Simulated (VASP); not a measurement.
Method: PBEsol GGA, VASP's PBE PAW potentials (set 64) (plane waves; VASP).

The input files of a VASP run:

File KPOINTS:
```
Automatic mesh
0
Gamma
  9 9 9
```

POSCAR:
```
NaF
1
    0.0000000000     2.3150000000     2.3150000000
    2.3150000000     0.0000000000     2.3150000000
    2.3150000000     2.3150000000     0.0000000000
Na F
1 1
Direct
  0.0000000000   0.0000000000   0.0000000000
  0.5000000000   0.5000000000   0.5000000000
```

INCAR:
```
! general
SYSTEM  =  NaF
PREC    =  Accurate
ENCUT   =  520   ! plane-wave cut-off (eV)
LREAL   =  .False.   ! projection in real space or not
LASPH   =  .True.

! electronic loop
EDIFF   =  1E-6   ! SCF stop (eV)
NELM    =  100
ALGO    =  Normal   ! blocked Davidson

! smearing
ISMEAR  =  0
SIGMA   =  0.05   ! width (eV)

! functional
GGA     =  PS

! ions
IBRION  =  2   ! conjugate gradients
NSW     =  60   ! most ionic steps
ISIF    =  3
EDIFFG  =  -0.01   ! ionic stop

! output
LWAVE   =  .False.
LCHARG  =  .False.
```

POTCAR, in this order: Na_pv F (PBE.64 set). Program: vasp_std.

Question: What does the run give for the energy per atom (σ→0), band gap (on the k-mesh)?

Answer: 
```
Property                          Result
------------------------  --------------
energy per atom (σ→0)     -4.384 eV/atom
band gap (on the k-mesh)         6.17 eV
```

### OSZICAR
```
...
DAV:   6    -0.878411572484E+01    0.75439E+00   -0.32455E+00   931   0.184E+01    0.182E+00
DAV:   7    -0.876942074786E+01    0.14695E-01   -0.31823E-02   791   0.266E+00    0.102E+00
DAV:   8    -0.876815024696E+01    0.12705E-02   -0.24842E-02   791   0.431E+00    0.124E-01
DAV:   9    -0.876880192742E+01   -0.65168E-03   -0.41174E-03   887   0.730E-01    0.867E-02
DAV:  10    -0.876870217761E+01    0.99750E-04   -0.79551E-04   809   0.411E-01    0.130E-02
DAV:  11    -0.876870341293E+01   -0.12353E-05   -0.36332E-05   866   0.166E-01    0.511E-03
DAV:  12    -0.876870376451E+01   -0.35159E-06   -0.53892E-06   862   0.395E-02
   1 F= -.87687038E+01 E0= -.87687038E+01  d E =-.876870E+01
```

The compound is NaF in the rock salt structure. The relaxation met its stopping criterion at the first ionic step, so the cell kept its starting size.
